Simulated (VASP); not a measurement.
An input for VASP 6.6.1 (Cd):

File INCAR:

```
SYSTEM = Cd
  ALGO = Normal
  EDIFF = 1E-6
  ENCUT = 520
  GGA = PS
  ISIF = 2
  ISMEAR = 0
  LASPH = .TRUE.
  LCHARG = .TRUE.
  LELF = .TRUE.
  LREAL = .FALSE.
  LVHAR = .TRUE.
  LWAVE = .FALSE.
  NBANDS = 32
  NELM = 100
  PREC = Accurate
  SIGMA = 0.1
```

Contents of KPOINTS:

```
k-points
0
G
  6 6 2
  0 0 0
```

POSCAR

```
Cd
1.0
    2.2697595701     -2.0900984562      0.0000000000
    2.2697595701      2.0900984562      0.0000000000
    0.0000000000      0.0000000000      8.8574425117
Cd
4
Direct
    0.7500019503      0.2499980497      0.1250009697
    0.7499980497      0.2500019503      0.6250009697
    0.2499980497      0.7500019503      0.8749990303
    0.2500019503      0.7499980497      0.3749990303
```

Potentials or basis: VASP PAW PBE potentials, release 64 (Cd).

Run with:

```console
$ cat potpaw_PBE.64/Cd/POTCAR > POTCAR
$ mpirun -np 1 vasp_std > vasp.out
```

**Question.** What does the program do with it?

**Answer.** The run stopped without a result. It printed:

OUTCAR:

```text
SYSTEM = Cd
   EDIFF = 1E-6
   ENCUT = 520
   GGA = PS
   ISIF = 2
   ISMEAR = 0
   LASPH = .TRUE.
   LREAL = .FALSE.
   NELM = 100
   PREC = Accurate
[... 42 lines left out ...]
|     E        R     R  R     R  O     O  R     R     ###     ###     ###     |
|     E        R     R  R     R  O     O  R     R     ###     ###     ###     |
|     EEEEE    RRRRRR   RRRRRR   O     O  RRRRRR       #       #       #      |
|     E        R   R    R   R    O     O  R   R                               |
|     E        R    R   R    R   O     O  R    R      ###     ###     ###     |
|     EEEEEEE  R     R  R     R  OOOOOOO  R     R     ###     ###     ###     |
|                                                                             |
|     PRICELV: current lattice and primitive lattice are incommensurate       |
|     within SYMPREC.                                                         |
|                                                                             |
|       ---->  I REFUSE TO CONTINUE WITH THIS SICK JOB ... BYE!!! <----       |
|                                                                             |
 -----------------------------------------------------------------------------
```

On the terminal:

```text
POSCAR found type information on POSCAR Cd
 POSCAR found :  1 types and       4 ions
[... 26 lines left out ...]

1
```

Time and hardware: the PBEsol single point behind this (4 atoms in its input) lasted 0.6 s of wall time on one MPI rank of Intel Xeon 6975P-C (Granite Rapids). The host was shared, so the time is rough.
